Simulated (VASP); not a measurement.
VASP runs on FeNi$_{3}$ (space group Pm-3m) share one base input (PBEsol GGA, plane waves, VASP's PBE PAW potentials (set 64)) and change the settings named in each case.

**INCAR**
```
SYSTEM=FeNi3
PREC=Accurate; ENCUT=300; LREAL=.FALSE.
LASPH=.TRUE.
EDIFF=1E-6; NELM=100; ALGO=Normal
LMAXMIX=4
ISMEAR=-1; SIGMA=0.1
GGA=PS
ISPIN=2
ISIF=2
LWAVE=.FALSE.; LCHARG=.FALSE.; LORBIT=11
```

**POSCAR**
```
FeNi3
3.4640820
  1.0000000000   0.0000000000   0.0000000000
  0.0000000000   1.0000000000   0.0000000000
  0.0000000000   0.0000000000   1.0000000000
Fe Ni
1 3
Cart
  0.0000000000   0.0000000000   0.0000000000
  0.0000000000   0.5000000000   0.5000000000
  0.5000000000   0.0000000000   0.5000000000
  0.5000000000   0.5000000000   0.0000000000
```

File KPOINTS:
```
K-points
0
gamma
8 8 8
0 0 0
```

POTCAR, in this order: Fe Ni (PBE.64 set). Program: vasp_std. The INCAR's line for the spin-polarised start is left out here.

```tsv
change	E(σ→0) (eV/atom)	pressure (GPa)	moment (μB)	−TS (eV)
base run	-6.9168	4.57	4.63	-0.1077
IVDW = 11	-7.2344	?	4.63	-0.1077
KPOINTS 15×15×15 Γ-centred mesh	-6.9176	4.63	4.65	-0.1045
ISYM = 0	-6.9168	4.45	4.63	-0.1077
KPOINTS 8×8×8 Γ-centred mesh shifted by (0.5, 0.5, 0.5)	-6.9155	?	?	?
GGA = 91	-6.1901	15.21	4.54	-0.1111
ENCUT = 180	-5.7451	-245.76	4.16	-0.1283
EDIFF = 1E-03	-6.9168	4.90	4.63	-0.1079
```

Question: Fill in the missing entries.

Answer: 
- KPOINTS 8×8×8 Γ-centred mesh shifted by (0.5, 0.5, 0.5), pressure (GPa): 4.51
- KPOINTS 8×8×8 Γ-centred mesh shifted by (0.5, 0.5, 0.5), moment (μB): 4.57
- KPOINTS 8×8×8 Γ-centred mesh shifted by (0.5, 0.5, 0.5), −TS (eV): -0.1125
- IVDW = 11, pressure (GPa): -1.74

Energies of different potentials or functionals have different zeros.  The run has a spin-polarised start.

Left out are runs that ran out of time, are held back, or changed the cell or the kind of run, fixed moments of cells without a moment, rows past the twelfth, gaps on odd meshes, pressures of charged cells and columns that move by less than the noise.

The structure comes from a computed database's FeNi3 entry; how it stands against other phases isn't given here. The cell was not relaxed at this level, its lattice was scaled by up to 2.5 %. The spin order is the one that the start imposed; others were not tried in this run.
